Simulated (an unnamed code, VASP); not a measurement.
# VIBr (1T-VBrI bilayer, AB) in two plane-wave programs, part 2 of 2

Aim: how closely do two programs agree when they are given the same cell, functional and k mesh? The structure shown is the end of the unnamed-code relaxation below.

VASP 6.6.1 and the unnamed code.

So far: Starting point; the unnamed code: relaxation, PBE with D3(BJ).

## 3. VASP: single point, PBE with D3(BJ)

Level of this step: PBE with D3(BJ), spin-polarised from a ferromagnetic start; plane waves and PAW (I, V_sv, Br) (VASP).

The same cell, functional, mesh and smearing now go to VASP, with its own data sets.

Lines of VASP's logs that name or quote its potential files are left out.

INCAR

```
SYSTEM = VIBr
PREC = Accurate
ENCUT = 400
EDIFF = 1E-06
NELM = 200
ISMEAR = -1
SIGMA = 0.05
LREAL = .FALSE.
ALGO = Normal
GGA = PE
IVDW = 12
NBANDS = 39
ISPIN = 2
MAGMOM = -0.03 -0.03 2.55 2.55 -0.01 -0.01
LASPH = .TRUE.
LMAXMIX = 4
LORBIT = 11
LWAVE = .FALSE.
LCHARG = .FALSE.
ISIF = 2
LDIPOL = .TRUE.
IDIPOL = 3
DIPOL = 0.5 0.5 0.501
LVHAR = .TRUE.
GGA_COMPAT = .FALSE.
NELMDL = -8
KPAR = 2
```

POSCAR

```
VIBr
1.0
    3.9169856623      0.0000000000      0.0000000000
   -1.9584928311      3.3922090898      0.0000000000
    0.0000000000      0.0000000000     50.2457621734
I V Br
2 2 2
Direct
    0.6666666667      0.3333333333      0.4069259783
    0.0000000000      1.0000000000      0.5332773519
    0.0000000000      1.0000000000      0.4396091442
    0.3333333334      0.6666666666      0.5657989406
    0.3333333334      0.6666666666      0.4672473738
    0.6666666667      0.3333333333      0.5936885734
```

KPOINTS

```
Automatic mesh
0
Gamma
12 12 1
0 0 0
```

The projector-augmented-wave data sets are I, V_sv and Br (PBE family, release 64).

Command:

```sh
$ mpirun -np 2 vasp_std
```

Numbers of over 12 decimals in the logs are rounded to 6 here.

Output:

```text
[banner, memory and clock lines left out]
running    2 mpi-ranks, on    1 nodes
 distrk:  each k-point on    1 cores,    2 groups
 distr:  one band on    1 cores,    1 groups

 POSCAR found type information on POSCAR I V Br
 POSCAR found :  3 types and       6 ions
 LDA part: xc-table for (Slater+PW92), standard interpolation
|                                                                             |
|           W    W    AA    RRRRR   N    N  II  N    N   GGGG   !!!           |
|           W    W   A  A   R    R  NN   N  II  NN   N  G    G  !!!           |
|           W    W  A    A  R    R  N N  N  II  N N  N  G       !!!           |
|           W WW W  AAAAAA  RRRRR   N  N N  II  N  N N  G  GGG   !            |
|           WW  WW  A    A  R   R   N   NN  II  N   NN  G    G                |
|           W    W  A    A  R    R  N    N  II  N    N   GGGG   !!!           |
|                                                                             |
|     One of the lattice vectors is very long (>50 A), but AMIN is rather     |
|     large. This can spoil convergence since charge sloshing might occur     |
|     along the long lattice vector. If problems with convergence are         |
|     observed, try to decrease AMIN to a smaller value (e.g. 0.01).          |
|     Note: This warning only applies if the self-consistency cycle is        |
|     used.                                                                   |
|                                                                             |

 POSCAR, INCAR and KPOINTS ok, starting setup
 FFT: planning ... GRIDC
 FFT: planning ... GRID_SOFT
 FFT: planning ... GRID
 WAVECAR not read
 entering main loop
       N       E                     dE             d eps       ncg     rms          rms(c)
DAV:   1     0.378172035582E+03    0.37817E+03   -0.21708E+04  3828   0.820E+02
DAV:   2     0.152021309539E+02   -0.36297E+03   -0.35367E+03  4033   0.233E+02
DAV:   3    -0.264628709835E+02   -0.41665E+02   -0.41046E+02  3751   0.694E+01
DAV:   4    -0.279036132051E+02   -0.14407E+01   -0.14292E+01  3876   0.145E+01
DAV:   5    -0.279308810689E+02   -0.27268E-01   -0.27253E-01  3928   0.191E+00
DAV:   6    -0.279313765978E+02   -0.49553E-03   -0.49544E-03  3918   0.254E-01
DAV:   7    -0.279313930791E+02   -0.16481E-04   -0.16480E-04  3928   0.446E-02
DAV:   8    -0.279313937057E+02   -0.62654E-06   -0.62633E-06  3206   0.850E-03    0.144E+01
DAV:   9    -0.278184075825E+02    0.11299E+00   -0.88480E+00  3387   0.173E+01    0.756E+00
DAV:  10    -0.279568254291E+02   -0.13842E+00   -0.10928E+00  3588   0.855E+00    0.472E+00
DAV:  11    -0.278489332341E+02    0.10789E+00   -0.23467E-01  3545   0.238E+00    0.208E+00
DAV:  12    -0.277073581121E+02    0.14158E+00   -0.68473E-02  3520   0.190E+00    0.843E-01
DAV:  13    -0.277253028625E+02   -0.17945E-01   -0.10299E-02  3741   0.467E-01    0.562E-01
DAV:  14    -0.277320749246E+02   -0.67721E-02   -0.26656E-03  3513   0.237E-01    0.456E-01
[...]
DAV:  31    -0.281127929267E+02   -0.30787E-04   -0.72237E-07  2629   0.186E-03    0.930E-04
DAV:  32    -0.281128107582E+02   -0.17831E-04   -0.26085E-07  2577   0.108E-03    0.721E-04
DAV:  33    -0.281128309966E+02   -0.20238E-04   -0.37741E-07  2497   0.117E-03    0.407E-04
DAV:  34    -0.281128442339E+02   -0.13237E-04   -0.24532E-07  2614   0.912E-04    0.289E-04
DAV:  35    -0.281128487325E+02   -0.44986E-05   -0.29959E-08  2402   0.469E-04    0.196E-04
DAV:  36    -0.281128528704E+02   -0.41378E-05   -0.35925E-08  2303   0.436E-04    0.104E-04
DAV:  37    -0.281128543563E+02   -0.14860E-05   -0.12994E-08  2375   0.304E-04    0.869E-05
DAV:  38    -0.281128550363E+02   -0.68001E-06   -0.20504E-09  2198   0.180E-04
   1 F= -.29881863E+02 E0= -.29881835E+02  d E =-.552477E-04  mag=     6.0000
```

Parts of OUTCAR (step 3):

```text
ion  position               nearest neighbor table
   1  0.667  0.333  0.407-   3 2.79   3 2.79   3 2.79
   2  0.000  0.000  0.533-   4 2.79   4 2.79   4 2.79
   3  0.000  0.000  0.440-   5 2.65   5 2.65   5 2.65   1 2.79   1 2.79   1 2.79
   4  0.333  0.667  0.566-   6 2.66   6 2.66   6 2.66   2 2.79   2 2.79   2 2.79
   5  0.333  0.667  0.467-   3 2.65   3 2.65   3 2.65
   6  0.667  0.333  0.594-   4 2.66   4 2.66   4 2.66

  LATTYP: Found a hexagonal cell.
 ALAT       =     3.9169856623
 C/A-ratio  =    12.8276604781

 Subroutine GETGRP returns: Found  6 space group operations
 (whereof  6 operations were pure point group operations)

The static configuration has the point symmetry C_3v.

 Found     19 irreducible k-points:

   k-points           NKPTS =     19   k-points in BZ     NKDIM =     19   number of bands    NBANDS=     39

   dimension x,y,z NGX =    28 NGY =   28 NGZ =  336
   dimension x,y,z NGXF=    56 NGYF=   56 NGZF=  672

   ENCUT  =  400.0 eV  29.40 Ry    5.42 a.u.   6.39  6.39 81.94*2*pi/ulx,y,z

   NELECT =      54.0000    total number of electrons

 k-points in reciprocal lattice and weights: Automatic mesh
   0.00000000  0.00000000  0.00000000       0.007
   0.08333333  0.00000000  0.00000000       0.042
   0.16666667 -0.00000000  0.00000000       0.042
   0.25000000  0.00000000  0.00000000       0.042
   0.33333333  0.00000000  0.00000000       0.042
   0.41666667  0.00000000  0.00000000       0.042
   0.50000000  0.00000000  0.00000000       0.021
   0.08333333  0.08333333  0.00000000       0.042
   0.16666667  0.08333333  0.00000000       0.083
[...]
0.33333333  0.25000000  0.00000000       0.083
   0.33333333  0.33333333  0.00000000       0.014

 dipolmoment           0.000000      0.000000      0.051578 electrons x Angstroem

 average (electrostatic) potential at core
       1 -98.9678       2 -98.6519       3 -81.9373       4 -81.6022       5 -68.9549
       6 -68.5770

 E-fermi :  -1.5036

 spin component 1
 k-point     1 :       0.0000    0.0000    0.0000
  band No.  band energies     occupation
    ...
     26      -2.9038      1.00000
     27      -2.6382      1.00000
     28      -2.5652      1.00000
     29      -2.5652      1.00000
     30      -2.3078      1.00000
     31      -0.6012      0.00000
     32      -0.6012      0.00000
     33      -0.2657      0.00000
     34      -0.2657      0.00000
     35       0.4870      0.00000
    ...

 k-point     2 :       0.0833    0.0000    0.0000
  band No.  band energies     occupation
    ...
     26      -2.8086      1.00000
     27      -2.5506      1.00000
     28      -2.5328      1.00000
     29      -2.4705      1.00000
     30      -2.2132      1.00000
     31      -0.7996      0.00000
     32      -0.6356      0.00000
     33      -0.4655      0.00000
     34      -0.2982      0.00000
     35       0.7550      0.00000
    ...

 k-point     3 :       0.1667   -0.0000    0.0000
  band No.  band energies     occupation
    ...
     26      -2.6323      1.00000
     27      -2.5816      1.00000
     28      -2.3952      1.00000
     29      -2.2946      1.00000
     30      -2.0568      0.99998
     31      -1.0401      0.00009
     32      -0.6951      0.00000
     33      -0.6919      0.00000
     34      -0.3544      0.00000
     35       1.3381      0.00000
    ...

 k-point     4 :       0.2500    0.0000    0.0000
  band No.  band energies     occupation
    ...
     26      -2.6608      1.00000
     27      -2.5010      1.00000
     28      -2.3222      1.00000
     29      -2.1631      1.00000
     30      -1.9782      0.99992
     31      -1.0483      0.00011
     32      -0.7144      0.00000
     33      -0.6645      0.00000
     34      -0.3711      0.00000
     35       1.8685      0.00000
    ...

 k-point     5 :       0.3333    0.0000    0.0000
  band No.  band energies     occupation
    ...
     26      -2.7336      1.00000
     27      -2.4372      1.00000
     28      -2.3139      1.00000
     29      -2.0990      0.99999
     30      -1.9711      0.99991
     31      -0.8546      0.00000
     32      -0.6873      0.00000
     33      -0.4594      0.00000
     34      -0.3414      0.00000
     35       1.5367      0.00000
    ...

 k-point     6 :       0.4167    0.0000    0.0000
  band No.  band energies     occupation
    ...
     26      -2.7819      1.00000
     27      -2.4137      1.00000
     28      -2.3473      1.00000
     29      -2.0751      0.99999
     30      -2.0063      0.99996
     31      -0.6506      0.00000
     32      -0.6138      0.00000
     33      -0.3023      0.00000
     34      -0.2374      0.00000
     35       1.1670      0.00000
    ...

 Edisp (eV)   -1.76901

  Total      -0.27222    -0.27222    -0.29087    -0.00000    -0.00000    -0.00000
  in kB      -0.65328    -0.65328    -0.69804    -0.00000    -0.00000    -0.00000
  external pressure =       -0.67 kB  Pullay stress =        0.00 kB

  energy-cutoff  :      400.00
  volume of cell :      667.63
      direct lattice vectors                 reciprocal lattice vectors
     3.916985662  0.000000000  0.000000000     0.255298356  0.147396575  0.000000000
    -1.958492831  3.392209090  0.000000000     0.000000000  0.294793149  0.000000000
     0.000000000  0.000000000 50.245762173     0.000000000  0.000000000  0.019902176

 POSITION                                       TOTAL-FORCE (eV/Angst)
 -----------------------------------------------------------------------------------
      1.95849      1.13074     20.44631        -0.000000     -0.000000     -0.002094
      0.00000      0.00000     26.79493         0.000000      0.000000     -0.002488
      0.00000      0.00000     22.08850         0.000000     -0.000000     -0.008087
      0.00000      2.26147     28.42900        -0.000000      0.000000     -0.007078
      0.00000      2.26147     23.47720        -0.000000     -0.000000      0.010285
      1.95849      1.13074     29.83033         0.000000      0.000000      0.009461
 -----------------------------------------------------------------------------------
    total drift:                               -0.000001      0.000000     -0.002980

  FREE ENERGIE OF THE ION-ELECTRON SYSTEM (eV)
  ---------------------------------------------------
  free  energy   TOTEN  =       -29.8818627046 eV

  energy  without entropy=      -29.8818074569  energy(sigma->0) =      -29.88183508

 vacuum level on the upper side and lower side of the slab         2.694         1.992

 total charge
# of ion       s       p       d       tot
------------------------------------------
    1        1.505   2.816   0.028   4.349
    2        1.506   2.816   0.029   4.352
    3        2.161   6.099   3.109  11.369
    4        2.161   6.099   3.107  11.367
    5        1.608   3.257   0.025   4.890
    6        1.606   3.257   0.023   4.886
--------------------------------------------------
tot         10.547  24.344   6.322  41.213

 magnetization (x)
# of ion       s       p       d       tot
------------------------------------------
    1       -0.002  -0.051   0.013  -0.041
    2       -0.002  -0.052   0.013  -0.041
    3        0.032   0.021   2.584   2.637
    4        0.032   0.021   2.584   2.636
    5       -0.002  -0.033   0.013  -0.022
    6       -0.002  -0.032   0.013  -0.021
--------------------------------------------------
tot          0.055  -0.127   5.219   5.148

[... 6 further parts left out ...]
```

The magnetic state follows from one typed start and may not be the lowest. The gap is read on the k-mesh alone, so it is an upper bound where the band edges lie off the mesh.

## 4. Comparison

Known differences besides the potentials themselves: VASP starts from the moments at which the unnamed code ended; the unnamed code cuts the interaction across the vacuum, VASP repeats the sheet with a dipole correction (LDIPOL); the data sets hold 74 valence electrons in the unnamed code (on its default PAW (the set named soft_2) files) and 54 in VASP; the cutoff is 420 eV in the unnamed code and 400 eV in VASP; site moments are counted in spheres of each program's own size. Total energies have different zeros and are not compared.

The two programs side by side:

```tsv
quantity	unnamed code	VASP	difference
total moment (μB)	6.00	6.00	0.00
moment on V3 (μB)	2.55	2.64	-0.09
moment on V4 (μB)	2.55	2.64	-0.09
```

The largest component of a force difference here is 10 meV/Å. Where the cell holds vacuum, a pressure given here is an average over it and none of the material.

## 5. What came out

| Quantity | Value |
| --- | --- |
| difference in total moment (single point, PBE with D3(BJ)) | 0 μB |

The difference in total moment is 0 μB (single point, PBE with D3(BJ)). The data sets hold unlike numbers of valence electrons (74 in the unnamed code and 54 in VASP), so part of the differences may come from the potentials. Such differences can come from data sets, numerical settings and the points named under the comparisons, not from the functional's error against experiment.

[Lines on the potential files, build, host, timing and source positions are cut from VASP's logs without a mark.]

[Logs are printed without paths, hosts, clocks, repeated set-up lines and the standing remarks that a program may print on its own settings, such as how far it seeks lower states.]

[Hosts, paths, dates, database ids (printed as entryN), source tags and the programs' standing remarks are cut or masked in the printed files.]

[VASP runs that did not converge can be left out without a line of their own.]
